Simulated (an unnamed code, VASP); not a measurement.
# Cross-check of C (linear C chain) between VASP and the unnamed code

One calculation is typed for both programs; each brings its own data sets. How far apart do they land? The structure shown is the end of the unnamed-code relaxation below.

Program: the unnamed code. Level of theory: plane waves, with VASP 6.6.1 beside it; RPBE. Results are calculated unless marked as measured.

**1. The starting structure**

The cell holds 1 atom: 1 C. Cell: a = 7.500 Å, b = 7.500 Å, c = 1.287 Å, α = 90.0°, β = 90.0°, γ = 90.0°. Vacuum lies along a and b. The structure's axis is c.

**2. The unnamed code: relaxation, RPBE**

The unnamed code runs on its default PAW (the set named soft_2) files.

This run makes the geometry at which the two programs are then compared.

Contents of input.yaml:

```yaml
crystal:
  lattice:
    - [7.5, 0.0, 0.0]
    - [0.0, 7.5, 0.0]
    - [0.0, 0.0, 1.4136]
  atoms:
    - { symbol: C, position: [0.5, 0.5, 0.0], spin: 0.3 }
magnetization:
  spin_polarized: true
kpoints:
  mp_grid: { grid: [1, 1, 57] }
scf:
  occupations: { method: fermi_dirac, width: 0.05 }
hamiltonian:
  xc: rpbe
relax:
  cell: { fix: [a, b, alpha, beta, gamma] }
  max_steps: 60
```

Run with:

```sh
$ dft run input.yaml --threads 4 --pin off --max-ram 8192MiB --backend cpu --events-out ev --progress --plain --runs-dir out
```

Numbers of over 12 decimals in the logs are rounded to 6 here.

The program printed:

```text
Engine: dft, x86_64-unknown-linux-gnu
Pseudopotentials: kind: paw
Pseudopotential: C, paw, valence charge 4, recommended cutoff 420 eV (normal), C.paw
Functional definition: RPBE
  parameter kappa = 0.804
  parameter beta = 0.066725
  exchange = rpbe_x(kappa = kappa, mu = beta*pi^2/3)
  correlation = pbe_c(beta = beta)
Crystal: 1 atoms, lattice volume = 79.515 Å³
Basis set: ecut = 420 eV, 1581 PW (Γ), exchange–correlation on 108×108×20 points (8 copies of the dense FFT grid, shifted against one another)
Bands: 7, of which v1, the nominal top of the filled ones, is band 2 counted from 1 (1 counted from 0)
Symmetry: 16 space group operations
Space group: P4/mmm (ITA 123), of the structure as read, at distance tolerance 4.3e-5 Å
Magnetic group: BNS 123.339 (UNI 999), of the structure as read, at distance tolerance 4.3e-5 Å
k-points: 29 of 57
Non-local potential: C, projectors of the file, l = 0: 2, l = 1: 2, l = 2: 1
PAW form: soft (Blöchl's): semilocal exchange-correlation on the pseudo side does not see the compensation charge
PAW frozen core: C, regenerated for the run's functional, and the local potential with it (the file was generated under x = pbe(κ = 0.804, μ = 0.219515), c = pbe(β = 0.066725))
PAW one-centre angular grid: C, 110 points (default); XC on 64 Gauss nodes
Initial density: superposition of atomic densities (neutral atoms: chi_scale 0, normalization atom)
Starting moments: Σ|m| = 0.3 μB on 1 of 1 site
Initial wavefunctions: pseudopotential atomic-orbital guess
Functional: x = rpbe, c = pbe(β = 0.066725)
SCF iter   1: F=—  HF=-251.133763 eV  |F-HF|=—  |Δ(HF+E_count)|=         —  Δρ=1.97e-2 (↑1.32e-2 ↓1.97e-2)  dr2=7.22e-1  dr2_m=2.93e-2  M=0.042 μB ∫|m|=0.044 μB  β_m=0.30  ethr=3.10e-3  ⟨swp⟩=6.3  Hψ=3240  notcnv=0
preconditioner: auto → none  [insulator: Δε(μ)=0.443 eV  Ē_g=16.022 eV  σ=0.050 eV  W_gap=0.55  n_scr=8 (ndim 8)  ℏωp=7.2 eV  f_vac=0.680  D(μ)=0.42/eV (n_scr^D=4)  ε∞_Penn≈1.2]
SCF iter   2: F=—  HF=-250.938521 eV  |F-HF|=—  |Δ(HF+E_count)|=   1.95e-1  Δρ=1.21e-2 (↑8.27e-3 ↓1.21e-2)  dr2=2.14e-1  dr2_m=1.57e-2  M=0.036 μB ∫|m|=0.037 μB  β_m=0.30  ethr=3.10e-3  ⟨swp⟩=3.0  Hψ=1234  notcnv=0  defer=31
SCF iter   3: F=—  HF=-250.872815 eV  |F-HF|=—  |Δ(HF+E_count)|=   6.57e-2  Δρ=4.55e-3 (↑4.55e-3 ↓3.73e-3)  dr2=8.24e-3  dr2_m=7.97e-3  M=0.034 μB ∫|m|=0.035 μB  β_m=0.30  ethr=3.10e-3  ⟨swp⟩=2.2  Hψ=727  notcnv=0  defer=31
SCF iter   4: F=—  HF=-250.876188 eV  |F-HF|=—  |Δ(HF+E_count)|=   3.37e-3  Δρ=2.62e-3 (↑2.14e-3 ↓2.62e-3)  dr2=5.49e-4  dr2_m=4.04e-3  M=0.033 μB ∫|m|=0.033 μB  β_m=0.30  ethr=2.06e-4  ⟨swp⟩=2.8  Hψ=714  notcnv=0  defer=43
SCF iter   5: F=—  HF=-250.877745 eV  |F-HF|=—  |Δ(HF+E_count)|=   1.56e-3  Δρ=1.74e-3 (↑1.74e-3 ↓1.72e-3)  dr2=5.71e-6  dr2_m=2.18e-3  M=0.030 μB ∫|m|=0.030 μB  β_m=0.30  ethr=1.37e-5  ⟨swp⟩=2.7  Hψ=577  notcnv=0  defer=43
SCF iter   6: F=—  HF=-250.878695 eV  |F-HF|=—  |Δ(HF+E_count)|=   9.50e-4  Δρ=1.30e-3 (↑1.29e-3 ↓1.30e-3)  dr2=7.72e-7  dr2_m=1.22e-3  M=0.027 μB ∫|m|=0.027 μB  β_m=0.30  ethr=1.43e-7  ⟨swp⟩=2.1  Hψ=751  notcnv=0  defer=43
SCF iter   7: F=—  HF=-250.879226 eV  |F-HF|=—  |Δ(HF+E_count)|=   5.31e-4  Δρ=9.94e-4 (↑9.94e-4 ↓9.94e-4)  dr2=3.81e-9  dr2_m=7.20e-4  M=0.024 μB ∫|m|=0.024 μB  β_m=0.30  ethr=1.93e-8  ⟨swp⟩=2.2  Hψ=507  notcnv=0  defer=43
Mixer restart at iter 7: flushing history
spin-set hold released at iteration 7 (site moments contracting): the magnetisation degrees of freedom join the quasi-Newton model from the next iteration; the mixer history was flushed
SCF iter   8: F=—  HF=-250.879542 eV  |F-HF|=—  |Δ(HF+E_count)|=   3.16e-4  Δρ=7.77e-4 (↑7.77e-4 ↓7.77e-4)  dr2=1.84e-9  dr2_m=4.40e-4  M=0.021 μB ∫|m|=0.021 μB  β_m=0.60  ethr=9.53e-11  ⟨swp⟩=3.3  Hψ=632  notcnv=0  defer=43
SCF iter   9: F=—  HF=-250.880099 eV  |F-HF|=—  |Δ(HF+E_count)|=   5.56e-4  Δρ=1.77e-4 (↑1.77e-4 ↓1.77e-4)  dr2=6.32e-11  dr2_m=2.28e-5  M=0.007 μB ∫|m|=0.007 μB  β_m=0.82  ethr=4.59e-11  ⟨swp⟩=4.1  Hψ=835  notcnv=0  defer=43
SCF iter  10: F=—  HF=-250.880134 eV  |F-HF|=—  |Δ(HF+E_count)|=   3.56e-5  Δρ=3.86e-5 (↑3.86e-5 ↓3.86e-5)  dr2=5.25e-11  dr2_m=1.09e-6  M=0.001 μB ∫|m|=0.001 μB  β_m=0.91  ethr=1.58e-12  ⟨swp⟩=4.8  Hψ=801  notcnv=0  defer=43
SCF iter  11: F=—  HF=-250.880136 eV  |F-HF|=—  |Δ(HF+E_count)|=   2.10e-6  Δρ=3.50e-6 (↑3.50e-6 ↓3.33e-6)  dr2=5.61e-11  dr2_m=8.48e-9  M=-0.000 μB ∫|m|=0.000 μB  β_m=0.96  ethr=1.31e-12  ⟨swp⟩=4.6  Hψ=979  notcnv=0
SCF iter  12: F=—  HF=-250.880136 eV  |F-HF|=—  |Δ(HF+E_count)|=   1.20e-8  Δρ=4.56e-7 (↑4.56e-7 ↓3.50e-7)  dr2=4.67e-11  dr2_m=1.13e-10  M=0.000 μB ∫|m|=0.000 μB  β_m=0.83  ethr=1.31e-12  ⟨swp⟩=3.1  Hψ=799  notcnv=0
SCF iter  13: F=—  HF=-250.880136 eV  |F-HF|=—  |Δ(HF+E_count)|=  2.24e-10  Δρ=1.20e-7 (↑8.98e-8 ↓1.20e-7)  dr2=3.36e-12  dr2_m=7.62e-12  M=0.000 μB ∫|m|=0.000 μB  β_m=0.74  ethr=1.17e-12  ⟨swp⟩=2.0  Hψ=679  notcnv=0
[...]
SCF iter   4: F=—  HF=-251.360871 eV  |F-HF|=—  |Δ(HF+E_count)|=   3.59e-9  Δρ=1.87e-7 (↑1.87e-7 ↓1.82e-7)  dr2=2.69e-11  dr2_m=3.60e-14  M=-0.000 μB ∫|m|=0.000 μB  β_m=0.79  ethr=2.86e-11  ⟨swp⟩=2.0  Hψ=525  notcnv=0
SCF iter   5: F=-251.360871 eV  HF=-251.360871 eV  |F-HF|=7.96e-13  |Δ(HF+E_count)|=   1.22e-9  Δρ=4.52e-8 (↑4.52e-8 ↓4.15e-8)  dr2=2.86e-12  dr2_m=8.30e-15  M=-0.000 μB ∫|m|=0.000 μB  ethr=1.00e-12  ⟨swp⟩=5.5  Hψ=1102  notcnv=0
the starting moments were not kept: the SCF closed with an absolute magnetisation of 1.1e-7 μB, where they sum to 0.3 μB in size (1 site). That is at most 0.1 of that sum. Measured as dr2_m measures the in/out step, that magnetisation stands 8.3e-15 eV from none, at or under the dr2_threshold of 1.0e-11 eV: it is no larger than a step whose dr2_m would equal this threshold.
SCF 5 converged in 5 iterations: F = -251.360871 eV  dr2 = 2.86e-12
relax step   5: F+E_penalty+E_count = -251.36087092 eV  Δ(F+E_penalty+E_count) = +1.087e-3 eV  max|allowed force component| = 0.000e0 eV/Å  Δτ_max = 0.0000 Å  P = -0.010 GPa  Ω = 72.394 Å³  fix = [a, b, alpha, beta, gamma]  reactions: a +0.016, b +0.016 GPa  stress off target by 6.12e-2 GPa on what of the cell is left free  SCF on the basis re-selected at this cell (its energy is not comparable with the rows above)  (5 SCF iters)
[...]
relax step   6: F+E_penalty+E_count = -251.36087879 eV  Δ(F+E_penalty+E_count) = -7.872e-6 eV  max|allowed force component| = 0.000e0 eV/Å  Δτ_max = 0.0000 Å  P = +0.010 GPa  Ω = 72.378 Å³  energy of the carried Pulay correction = +4.798e-6 eV  fix = [a, b, alpha, beta, gamma]  reactions: a +0.016, b +0.016 GPa  (6 SCF iters, dr2 threshold 9.37e-9 eV, accepted)
[...]
relax step   7: F+E_penalty+E_count = -251.36087757 eV  Δ(F+E_penalty+E_count) = +1.227e-6 eV  max|allowed force component| = 0.000e0 eV/Å  Δτ_max = 0.0000 Å  P = +0.010 GPa  Ω = 72.378 Å³  fix = [a, b, alpha, beta, gamma]  reactions: a +0.016, b +0.016 GPa  stress off target by 1.59e-3 GPa on what of the cell is left free  SCF on the basis re-selected at this cell (its energy is not comparable with the rows above)  (3 SCF iters)
basis re-selected at this cell: Δ(F+E_penalty+E_count) = +1.227e-6 eV, ΔP = +0.000 GPa vs the last step (what re-selecting the basis moved, of the pressure what is left beyond the Pulay correction that the steps carried, after the strain that the cell walked since its last selection, with what the two solves' SCF thresholds leave and, on support functions, any second-order correction that the steps lacked; it is no measure of the basis error at this ecutwfc). This SCF's stress stands 1.59e-3 GPa from its target on what of the cell is left free (relax.cell.stress_tol is 5.00e-2 GPa) and its largest allowed force component is 0.00e0 eV/Å (relax.f_tol is 1.00e-2 eV/Å): [rest of the remark cut]
SCF converged after 3 iterations
Magnetization: 0.0000 μB (2.0000 up, 2.0000 down)
Absolute magnetization: 0.0000 μB (∫|ρ↑−ρ↓|, with the PAW one-centre terms)
Spin contamination: 0.0000 ħ² per cell (⟨S²⟩ above its minimum at these occupations)
Per-site moments (μB) at R_I (Å): [(1.4107673145625455e-7, 0.530775)]
Free energy (F): -251.360878 eV
Harris-Foulkes:  -251.360878 eV  (|F-HF|=3.84e-11)
Internal energy: -251.356931 eV  (E = F + TS)
E sigma→0 (E₀):  -251.358904 eV
Entropy (-TS):   -0.003946 eV (-3.946 meV/atom)
Fermi energy:    -3.858382 eV
--- Per-component energies (eV) ---
  E_band       = -47.991395
  E_kinetic    = 88.162844
  E_local      = -459.813231  (includes V_loc(G=0)·N_el)
  E_nonlocal   = 27.198636
  E_hartree    = 180.253737
  E_xc         = -46.862544
  E_vxc        = -57.633364  (∫ρ·V_xc dr)
  E_paw        = -100.504069  (= ΣΔE_a)
  E_vpaw       = -6.413779  (= ΣTr[D̂ρ^β])
  E_aug_tail   = 0.000008  (compensation charges beyond the density's cutoff)
  E_ewald      = 60.222502
  E_core_change = -0.014814  (= ΣΔE_core)
  E_smearing   = -0.003946  (= −TS)
  E_closure    = -0.000000  (closes the sum)
  Σ components = -251.360878   (vs F -251.360878, Δ=0.00e0)
--- Forces (eV/Å), atoms counted from 1 ---
  atom   1  C      0.00000000    -0.00000000    -0.00000000
  max |Σ_I F_I| component: 6.31e-30 eV/Å
--- Stress (GPa, compression-positive) ---
        0.015568      -0.000000      -0.000000
       -0.000000       0.015568       0.000000
       -0.000000       0.000000      -0.001593
  P = ⅓ Tr σ = 0.0098 GPa (0.098 kbar)
--- Relaxed structure (5 steps of the walk, 5 accepted, 2 SCFs on fresh bases) ---
  F+E_penalty+E_count = -251.36087757 eV   max|allowed force component| = 0.000e0 eV/Å   (the final SCF, on the basis selected at the relaxed cell)
  cell:  # Å, volume = 72.3784 Å³
    - [7.5, 0.0, 0.0]
    - [0.0, 7.5, 0.0]
    - [0.0, 0.0, 1.286728]
  atoms:
    - { symbol: C, position: [0.5, 0.5, 0.0] }
```

Elapsed: 5.3 s, on 4 threads of AMD EPYC 7B13 (Zen 3), shared host; peak memory 0.35 GiB.

Reading the cycles: dr2 is the Hartree energy of the density residual (eV), the measure of convergence; HF is the Harris–Foulkes estimate of the energy, which meets the free energy F at convergence.

**3. VASP: single point, RPBE**

The same cell, functional, mesh and smearing now go to VASP, with its own data sets.

Lines of VASP's logs that name or quote its potential files are left out.

Contents of INCAR:

```
SYSTEM = C
PREC = Accurate
ENCUT = 600
EDIFF = 1E-06
NELM = 200
ISMEAR = -1
SIGMA = 0.05
LREAL = .FALSE.
ALGO = Normal
GGA = RP
NBANDS = 8
ISPIN = 2
MAGMOM = 0
LORBIT = 11
LWAVE = .FALSE.
LCHARG = .FALSE.
ISIF = 2
LASPH = .TRUE.
GGA_COMPAT = .FALSE.
```

Contents of POSCAR:

```
C
1.0
    7.5000000000      0.0000000000      0.0000000000
    0.0000000000      7.5000000000      0.0000000000
    0.0000000000      0.0000000000      1.2867277131
C
1
Direct
    0.5000000000      0.5000000000      0.0000000000
```

Contents of KPOINTS:

```
Automatic mesh
0
Gamma
1 1 57
0 0 0
```

PAW data sets: C (PBE family, release 64).

Run with:

```sh
$ mpirun -np 1 vasp_std
```

The program printed:

```text
[banner, memory and clock lines left out]
running    1 mpi-ranks, on    1 nodes
 distrk:  each k-point on    1 cores,    1 groups
 distr:  one band on    1 cores,    1 groups

 POSCAR found type information on POSCAR C
 POSCAR found :  1 types and       1 ions
|                                                                             |
|               ----> ADVICE to this user running VASP <----                  |
|                                                                             |
|     You enforced a specific xc type in the INCAR file but a different       |
|     [... a line on the potential file left out ...]
|     I HOPE YOU KNOW WHAT YOU ARE DOING!                                     |
|                                                                             |

 LDA part: xc-table for (Slater+PW92), standard interpolation
 POSCAR, INCAR and KPOINTS ok, starting setup
 FFT: planning ... GRIDC
 FFT: planning ... GRID_SOFT
 FFT: planning ... GRID
 WAVECAR not read
 entering main loop
       N       E                     dE             d eps       ncg     rms          rms(c)
DAV:   1     0.171983557888E+02    0.17198E+02   -0.22786E+03   984   0.418E+02
DAV:   2    -0.747211227505E+01   -0.24670E+02   -0.19215E+02  1240   0.663E+01
DAV:   3    -0.871530973076E+01   -0.12432E+01   -0.12163E+01  1168   0.196E+01
DAV:   4    -0.873244397158E+01   -0.17134E-01   -0.17112E-01  1336   0.243E+00
DAV:   5    -0.873253645186E+01   -0.92480E-04   -0.92481E-04  1288   0.146E-01    0.493E+00
DAV:   6    -0.812489393050E+01    0.60764E+00   -0.77983E-01  1120   0.424E+00    0.278E+00
DAV:   7    -0.793759351935E+01    0.18730E+00   -0.75484E-01  1224   0.406E+00    0.869E-01
DAV:   8    -0.793133310379E+01    0.62604E-02   -0.10857E-02  1240   0.668E-01    0.170E-01
DAV:   9    -0.793101240442E+01    0.32070E-03   -0.58348E-04   944   0.126E-01    0.121E-01
DAV:  10    -0.793163664708E+01   -0.62424E-03   -0.23548E-03   944   0.221E-01    0.168E-01
DAV:  11    -0.793166194080E+01   -0.25294E-04   -0.32964E-05  1088   0.414E-02    0.914E-02
DAV:  12    -0.793177533997E+01   -0.11340E-03   -0.77412E-06  1136   0.175E-02    0.501E-02
DAV:  13    -0.793214127987E+01   -0.36594E-03   -0.54609E-05  1184   0.399E-02    0.222E-02
DAV:  14    -0.793218188778E+01   -0.40608E-04   -0.47294E-06  1144   0.104E-02    0.111E-02
DAV:  15    -0.793221404210E+01   -0.32154E-04   -0.23216E-06  1008   0.744E-03    0.176E-03
DAV:  16    -0.793221848242E+01   -0.44403E-05   -0.56294E-07  1104   0.445E-03    0.150E-03
DAV:  17    -0.793221888603E+01   -0.40361E-06   -0.61809E-08  1056   0.254E-03
   1 F= -.79322189E+01 E0= -.79302457E+01  d E =-.394638E-02  mag=     0.0000
```

Hardware: 1 MPI rank of Intel Xeon Platinum 8559C (Emerald Rapids), shared host.

OUTCAR, selected parts (step 3):

```text
ion  position               nearest neighbor table
   1  0.500  0.500  0.000-

  LATTYP: Found a simple tetragonal cell.
 ALAT       =     7.5000000000
 C/A-ratio  =     0.1715636951

 Subroutine GETGRP returns: Found 16 space group operations
 (whereof 16 operations were pure point group operations)

The static configuration has the point symmetry D_4h.

 Found     29 irreducible k-points:

   k-points           NKPTS =     29   k-points in BZ     NKDIM =     29   number of bands    NBANDS=      8

   dimension x,y,z NGX =    60 NGY =   60 NGZ =   10
   dimension x,y,z NGXF=   120 NGYF=  120 NGZF=   20

   ENCUT  =  600.0 eV  44.10 Ry    6.64 a.u.  14.98 14.98  2.57*2*pi/ulx,y,z

   NELECT =       4.0000    total number of electrons

 k-points in reciprocal lattice and weights: Automatic mesh
   0.00000000  0.00000000  0.00000000       0.018
   0.00000000  0.00000000  0.01754386       0.035
   0.00000000  0.00000000  0.03508772       0.035
   0.00000000  0.00000000  0.05263158       0.035
   0.00000000  0.00000000  0.07017544       0.035
   0.00000000  0.00000000  0.08771930       0.035
   0.00000000  0.00000000  0.10526316       0.035
   0.00000000  0.00000000  0.12280702       0.035
   0.00000000  0.00000000  0.14035088       0.035
[...]
0.00000000  0.00000000  0.47368421       0.035
   0.00000000  0.00000000  0.49122807       0.035

 average (electrostatic) potential at core
       1 -59.5979

 E-fermi :  -4.1457

 spin component 1
 k-point     1 :       0.0000    0.0000    0.0000
  band No.  band energies     occupation
      1     -20.3407      1.00000
      2      -9.2975      1.00000
      3      -9.2975      1.00000
      4      -0.1030      0.00000
      5       2.1268      0.00000
      6       2.5917      0.00000
      7       2.5917      0.00000
      8       3.7040      0.00000

 k-point     2 :       0.0000    0.0000    0.0175
  band No.  band energies     occupation
      1     -20.3248      1.00000
      2      -9.2712      1.00000
      3      -9.2712      1.00000
      4      -0.0761      0.00000
      5       2.1547      0.00000
      6       2.6194      0.00000
      7       2.6194      0.00000
      8       3.7304      0.00000

 k-point     3 :       0.0000    0.0000    0.0351
  band No.  band energies     occupation
      1     -20.2767      1.00000
      2      -9.1920      1.00000
      3      -9.1920      1.00000
      4       0.0044      0.00000
      5       2.2386      0.00000
      6       2.7026      0.00000
      7       2.7026      0.00000
      8       3.8094      0.00000

 k-point     4 :       0.0000    0.0000    0.0526
  band No.  band energies     occupation
      1     -20.1970      1.00000
      2      -9.0602      1.00000
      3      -9.0602      1.00000
      4       0.1386      0.00000
      5       2.3784      0.00000
      6       2.8412      0.00000
      7       2.8412      0.00000
      8       3.9409      0.00000

 k-point     5 :       0.0000    0.0000    0.0702
  band No.  band energies     occupation
      1     -20.0859      1.00000
      2      -8.8758      1.00000
      3      -8.8758      1.00000
      4       0.3263      0.00000
      5       2.5742      0.00000
      6       3.0352      0.00000
      7       3.0352      0.00000
      8       4.1246      0.00000

 k-point     6 :       0.0000    0.0000    0.0877
  band No.  band energies     occupation
      1     -19.9439      1.00000
      2      -8.6388      1.00000
      3      -8.6388      1.00000
      4       0.5673      0.00000
      5       2.8258      0.00000
      6       3.2846      0.00000
      7       3.2846      0.00000
      8       4.3601      0.00000

  Total       -0.0099205     -0.0099205     -0.0644785      0.0000000     -0.0000000      0.0000000
  in kB       -0.2196023     -0.2196023     -1.4273025      0.0000000     -0.0000000      0.0000000
  external PRESSURE =      -0.6221690 kB  Pullay stress =       0.0000000 kB

  energy-cutoff  :      600.00
  volume of cell :       72.38
      direct lattice vectors                 reciprocal lattice vectors
     7.500000000  0.000000000  0.000000000     0.133333333  0.000000000  0.000000000
     0.000000000  7.500000000  0.000000000     0.000000000  0.133333333  0.000000000
     0.000000000  0.000000000  1.286727713     0.000000000  0.000000000  0.777165200

 POSITION                                       TOTAL-FORCE (eV/Angst)
 -----------------------------------------------------------------------------------
      3.75000      3.75000      0.00000         0.000000      0.000000      0.000000
 -----------------------------------------------------------------------------------
    total drift:                                0.000000      0.000000      0.000000

  FREE ENERGIE OF THE ION-ELECTRON SYSTEM (eV)
  ---------------------------------------------------
  free  energy   TOTEN  =        -7.9322188860 eV

  energy  without entropy=       -7.9282725096  energy(sigma->0) =       -7.93024570

 total charge
# of ion       s       p       d       tot
------------------------------------------
    1        0.894   1.781   0.000   2.674

 magnetization (x)
# of ion       s       p       d       tot
------------------------------------------
    1        0.000  -0.000   0.000   0.000

[... 6 further parts left out ...]
```

**4. Comparison**

Known differences besides the potentials themselves: the cutoff is 420 eV in the unnamed code and 600 eV in VASP; the unnamed code makes its cores anew for this functional, VASP keeps those of its PBE data sets; the unnamed code's pressure holds a Pulay correction, VASP's none. Total energies have different zeros and are not compared.

Compared:

```tsv
quantity	unnamed code	VASP	difference
pressure (GPa)	0.01	-0.06	+0.07
```

**5. Summary of results**

| Property | Result |
| --- | --- |
| difference in pressure (single point, RPBE) | 0.072 GPa |

In words: The difference in pressure is 0.072 GPa (single point, RPBE), within the 1 GPa picked in this series as the mark of a large difference. Such differences can come from data sets, numerical settings and the points named under the comparisons, not from the functional's error against experiment.

[Lines on the potential files, build, host, timing and source positions are cut from VASP's logs without a mark.]

[Logs are printed without paths, hosts, clocks, repeated set-up lines and the standing remarks that a program may print on its own settings, such as how far it seeks lower states.]

[Hosts, paths, dates, database ids (printed as entryN), source tags and the programs' standing remarks are cut or masked in the printed files.]

[VASP runs that did not converge can be left out without a line of their own.]
